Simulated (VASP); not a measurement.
Output of a VASP run:

OSZICAR:
```
...
RMM:   6    -0.392348377625E+03   -0.23085E-04   -0.22225E-04   613   0.328E-02    0.271E-02
RMM:   7    -0.392348383807E+03   -0.61816E-05   -0.58717E-05   492   0.155E-02
   4 F= -.39234838E+03 E0= -.39232910E+03  d E =-.110594E+00  mag=     1.0000
       N       E                     dE             d eps       ncg     rms          rms(c)
DAV:   1    -0.392351501511E+03   -0.31239E-02   -0.58352E+00   720   0.679E+00    0.388E-01
RMM:   2    -0.392362812959E+03   -0.11311E-01   -0.13463E-01   640   0.916E-01    0.186E-01
RMM:   3    -0.392362293060E+03    0.51990E-03   -0.74276E-03   640   0.236E-01    0.127E-01
RMM:   4    -0.392361777278E+03    0.51578E-03   -0.23687E-03   640   0.114E-01    0.327E-02
RMM:   5    -0.392361776356E+03    0.92164E-06   -0.28261E-04   629   0.403E-02    0.178E-02
RMM:   6    -0.392361780253E+03   -0.38973E-05   -0.39682E-05   462   0.148E-02
   5 F= -.39236178E+03 E0= -.39234250E+03  d E =-.123990E+00  mag=     1.0000
       N       E                     dE             d eps       ncg     rms          rms(c)
DAV:   1    -0.392368404121E+03   -0.66278E-02   -0.32033E+00   736   0.514E+00    0.263E-01
RMM:   2    -0.392373285135E+03   -0.48810E-02   -0.65538E-02   640   0.670E-01    0.130E-01
RMM:   3    -0.392372872924E+03    0.41221E-03   -0.35248E-03   640   0.171E-01    0.908E-02
RMM:   4    -0.392372590220E+03    0.28270E-03   -0.16373E-03   640   0.890E-02    0.236E-02
RMM:   5    -0.392372592204E+03   -0.19843E-05   -0.13213E-04   615   0.290E-02    0.117E-02
RMM:   6    -0.392372594302E+03   -0.20975E-05   -0.23485E-05   404   0.109E-02
   6 F= -.39237259E+03 E0= -.39235331E+03  d E =-.108140E-01  mag=     1.0000
       N       E                     dE             d eps       ncg     rms          rms(c)
DAV:   1    -0.392372751365E+03   -0.15916E-03   -0.14783E-01   800   0.110E+00    0.546E-02
RMM:   2    -0.392372973737E+03   -0.22237E-03   -0.30054E-03   640   0.144E-01    0.281E-02
RMM:   3    -0.392372954405E+03    0.19333E-04   -0.16254E-04   634   0.367E-02    0.199E-02
RMM:   4    -0.392372941286E+03    0.13118E-04   -0.76547E-05   576   0.192E-02    0.550E-03
RMM:   5    -0.392372941509E+03   -0.22245E-06   -0.59966E-06   384   0.614E-03
   7 F= -.39237294E+03 E0= -.39235366E+03  d E =-.111613E-01  mag=     1.0000
       N       E                     dE             d eps       ncg     rms          rms(c)
DAV:   1    -0.392374299662E+03   -0.13584E-02   -0.62206E-01   736   0.229E+00    0.114E-01
RMM:   2    -0.392375373024E+03   -0.10734E-02   -0.12506E-02   640   0.305E-01    0.516E-02
RMM:   3    -0.392375314567E+03    0.58456E-04   -0.64660E-04   640   0.762E-02    0.352E-02
RMM:   4    -0.392375259269E+03    0.55298E-04   -0.24277E-04   639   0.367E-02    0.871E-03
RMM:   5    -0.392375260174E+03   -0.90495E-06   -0.25397E-05   412   0.125E-02
   8 F= -.39237526E+03 E0= -.39235598E+03  d E =-.231867E-02  mag=     1.0000
       N       E                     dE             d eps       ncg     rms          rms(c)
DAV:   1    -0.392375222055E+03    0.37214E-04   -0.30815E-01   736   0.161E+00    0.798E-02
RMM:   2    -0.392375756500E+03   -0.53444E-03   -0.61879E-03   640   0.215E-01    0.361E-02
RMM:   3    -0.392375729462E+03    0.27038E-04   -0.32182E-04   640   0.537E-02    0.248E-02
RMM:   4    -0.392375702965E+03    0.26497E-04   -0.11990E-04   607   0.258E-02    0.623E-03
RMM:   5    -0.392375703433E+03   -0.46759E-06   -0.12520E-05   385   0.869E-03
   9 F= -.39237570E+03 E0= -.39235642E+03  d E =-.276192E-02  mag=     1.0000
```

OUTCAR:
```
------------------------ aborting loop because EDIFF is reached ----------------------------------------
  FORCE on cell =-STRESS in cart. coord.  units (eV):
  Direction    XX          YY          ZZ          XY          YZ          ZX
  --------------------------------------------------------------------------------------
  Total      -36.5604777    -36.5720005    -36.5530155     -0.0024873     -0.0018647     -0.0097165
  in kB      -95.8221982    -95.8523984    -95.8026402     -0.0065191     -0.0048871     -0.0254662
  external PRESSURE =     -95.8257456 kB  Pullay stress =       0.0000000 kB
  volume of cell :      611.30
      direct lattice vectors                 reciprocal lattice vectors
     8.486959016  0.000000000  0.000000000     0.117827834  0.000000000  0.000000000
     0.000000000  8.486959016  0.000000000     0.000000000  0.117827834  0.000000000
     0.000000000  0.000000000  8.486959016     0.000000000  0.000000000  0.117827834
 POSITION                                       TOTAL-FORCE (eV/Angst)
 -----------------------------------------------------------------------------------
      4.24418      8.48566      0.00333        -0.001656     -0.000174     -0.001550
      6.36817      2.11886      0.00418        -0.000349     -0.000208      0.004023
      6.36771      8.48678      2.12162        -0.003312     -0.006217      0.008876
      0.00022      8.48692      0.00159         0.000765     -0.003409      0.006315
      2.11952      2.11812      0.00404         0.002910      0.001316      0.004379
      4.24386      4.24082      0.00787         0.000103      0.006196     -0.005639
      6.36826      6.36659      0.00403        -0.001936     -0.003168      0.002786
      2.11767      8.48524      2.12107         0.008057     -0.001355      0.008108
      4.24218      2.11267      2.12244         0.006856      0.019758     -0.005820
      6.37020      4.24135      2.12288        -0.006730      0.004903     -0.005581
      4.24424      8.48329      4.24620         0.000218      0.008243      0.005972
      6.37118      2.11495      4.24894        -0.007927      0.008546     -0.007832
      6.37013      8.48578      6.37034        -0.009007     -0.001952      0.001342
      8.48685      4.24348      0.00367         0.000863     -0.005252     -0.000294
      2.11899      6.36627      0.00305         0.006510     -0.000724      0.007181
      8.48634      2.11936      2.12329         0.003390     -0.002804      0.002929
      2.11482      4.24167      2.12126         0.017838      0.002496      0.003733
      4.24280      6.36951      2.11906         0.002716     -0.010992      0.015015
      0.00054      8.48625      4.24473        -0.000120      0.000671      0.009979
      2.11782      2.11352      4.24792        -0.000106      0.015045     -0.000330
      6.37114      6.36972      4.24654        -0.007521     -0.005113      0.003417
      2.12058      8.48605      6.37061         0.001048     -0.003718      0.000685
      4.24562      2.11347      6.37561        -0.007244      0.015106     -0.012359
      6.37047      4.24384      6.37550         0.000853     -0.009444     -0.007980
      8.48595      6.36623      2.12214         0.005650     -0.000203      0.003387
      0.00315      4.24323      4.24890        -0.007327     -0.004315     -0.005845
      2.11709      6.37051      4.24658         0.010341     -0.014780      0.003700
      0.00168      2.11989      6.37087        -0.002546     -0.005202      0.002868
      2.11915      4.24214      6.37666        -0.001421      0.000692     -0.019621
      4.24523      6.36887      6.37588        -0.005498     -0.000126     -0.016806
      0.00225      6.36716      6.36990        -0.006492     -0.003081      0.005011
      6.36181      2.12420      2.12984         0.003773     -0.005946     -0.004008
      8.48634      4.24285      2.14983         0.002939     -0.002359     -0.026110
      0.00043      2.14500      4.24781         0.004318     -0.028449     -0.004814
      2.12436      2.12351      2.12926        -0.005105     -0.005859     -0.006704
      4.24204      4.24092      2.25720         0.010080      0.004541     -0.005367
      6.36111      6.36060      2.12852         0.010925      0.005148     -0.003514
      8.48610      8.48621      2.13001         0.006247      0.000710      0.014711
      4.24291      2.24700      4.24832         0.012301      0.020307      0.003001
      6.23265      4.24340      4.24891         0.015073     -0.013497     -0.004455
      0.00110      6.34110      4.24596        -0.004318      0.024840      0.004988
      6.36388      2.12382      6.36592        -0.004514      0.002305      0.004176
      0.00167      4.24360      6.34611        -0.004670     -0.004242      0.022904
      0.00005      2.12910      0.00345         0.004001     -0.002106      0.001648
      2.12414      6.36024      2.12760        -0.000598      0.007257      0.001600
      4.24287      8.48514      2.14703         0.003990      0.000408     -0.018892
      2.25317      4.24206      4.24846        -0.004913      0.000756      0.001526
      4.24401      6.23630      4.24719        -0.003733     -0.011186      0.001971
      6.34390      8.48603      4.24593         0.016301     -0.002605      0.004936
      2.12663      2.12355      6.36648        -0.006611     -0.002107      0.000950
      4.24439      4.24254      6.24098        -0.000909     -0.007972     -0.009250
      6.36338      6.36063      6.36512         0.003478      0.009612      0.009445
      0.00198      8.48658      6.36018        -0.006574     -0.002461      0.000627
      4.24422      2.14266      0.00505        -0.002317     -0.018804     -0.003763
      6.34236      4.24233      0.00569         0.023775      0.001369     -0.009234
      0.00031      6.35777      0.00270        -0.001828     -0.007815      0.002816
...
```
(Selected blocks of OUTCAR.)

File POSCAR:
```
AlMg31O32
1
    8.4869590160     0.0000000000     0.0000000000
    0.0000000000     8.4869590160    -0.0000000000
   -0.0000000000    -0.0000000000     8.4869590160
Mg O Al
31 32 1
Direct
  0.5000000000   0.0000000000   0.0000000000
  0.7500000000   0.2500000000   0.0000000000
  0.7500000000   0.0000000000   0.2500000000
  0.0000000000   0.0000000000   0.0000000000
  0.2500000000   0.2500000000   0.0000000000
  0.5000000000   0.5000000000   0.0000000000
  0.7500000000   0.7500000000   0.0000000000
  0.2500000000   0.0000000000   0.2500000000
  0.4971150000   0.2448860000   0.2550740000
  0.7487060000   0.4985600000   0.2518000000
  0.5000000000   0.0000000000   0.5000000000
  0.7532020000   0.2477670000   0.5056790000
  0.7500000000   0.0000000000   0.7500000000
  0.0000000000   0.5000000000   0.0000000000
  0.2500000000   0.7500000000   0.0000000000
  0.0000000000   0.2500000000   0.2500000000
  0.2463090000   0.5026630000   0.2513950000
  0.5010010000   0.7512370000   0.2477060000
  0.0000000000   0.0000000000   0.5000000000
  0.2547160000   0.2490520000   0.5006190000
  0.7445650000   0.7479980000   0.4992230000
  0.2500000000   0.0000000000   0.7500000000
  0.5021870000   0.2450210000   0.7500740000
  0.7463280000   0.5042800000   0.7494440000
  0.0000000000   0.7500000000   0.2500000000
  0.0000000000   0.5000000000   0.5000000000
  0.2521880000   0.7547220000   0.4979510000
  0.0000000000   0.2500000000   0.7500000000
  0.2553360000   0.4962920000   0.7554160000
  0.5042320000   0.7488460000   0.7551470000
  0.0000000000   0.7500000000   0.7500000000
  0.7500000000   0.2500000000   0.2500000000
  0.0000000000   0.5000000000   0.2500000000
  0.0000000000   0.2500000000   0.5000000000
  0.2500000000   0.2500000000   0.2500000000
  0.4986660000   0.4980460000   0.2501570000
  0.7500000000   0.7500000000   0.2500000000
  0.0000000000   0.0000000000   0.2500000000
  0.4949630000   0.2444420000   0.4958720000
  0.7505540000   0.5055500000   0.5047190000
  0.0000000000   0.7500000000   0.5000000000
  0.7500000000   0.2500000000   0.7500000000
  0.0000000000   0.5000000000   0.7500000000
  0.0000000000   0.2500000000   0.0000000000
  0.2500000000   0.7500000000   0.2500000000
  0.5000000000   0.0000000000   0.2500000000
  0.2513970000   0.4972140000   0.5020760000
  0.5012560000   0.7522670000   0.5004790000
  0.7500000000   0.0000000000   0.5000000000
  0.2500000000   0.2500000000   0.7500000000
  0.5014420000   0.5055630000   0.7519670000
  0.7500000000   0.7500000000   0.7500000000
  0.0000000000   0.0000000000   0.7500000000
  0.5000000000   0.2500000000   0.0000000000
  0.7500000000   0.5000000000   0.0000000000
  0.0000000000   0.7500000000   0.0000000000
  0.2500000000   0.0000000000   0.5000000000
  0.2500000000   0.7500000000   0.7500000000
  0.5000000000   0.0000000000   0.7500000000
  0.2500000000   0.5000000000   0.0000000000
  0.5000000000   0.7500000000   0.0000000000
  0.7500000000   0.0000000000   0.0000000000
  0.2500000000   0.0000000000   0.0000000000
  0.4993690000   0.4967270000   0.5045810000
```

### Question
Write an INCAR and KPOINTS that could have produced this output.

### Answer
Several could match; the one computed here: the input of the run itself, PBE GGA, plane waves, VASP's PBE PAW potentials (set 64).

File KPOINTS:
```
Regular mesh
0
gamma
1 1 1
```

INCAR:
```
# general
SYSTEM  = AlMg31O32
PREC    = Normal
ENCUT   = 400
LREAL   = Auto
LASPH   = T
ISYM    = 0
NELECT  = 255.0

# electronic loop
EDIFF   = 1E-5
NELM    = 100
NELMIN  = 4
ALGO    = Fast

# smearing
ISMEAR  = 0
SIGMA   = 0.05

# functional
GGA     = PE

# spin
ISPIN   = 2
MAGMOM  = 64*0.0156
NUPDOWN = 1

# ions
IBRION  = 2
NSW     = 60
ISIF    = 2
EDIFFG  = -0.03

# output
LWAVE   = F
LCHARG  = F
LORBIT  = 10
```

POTCAR, in this order: Mg O Al (PBE.64 set). Program: vasp_gam.

At this cut-off the stress carries a Pulay error, which pulls relaxed volumes low. The cell is charged, with a uniform compensating background. The supercell is sampled at Γ alone, which is coarse: total energies, pressure and levels can be off, energies of defects by several tenths of an eV.

The cell is a supercell with a defect, built from MgO (rock salt): Al_Mg, charge +2.
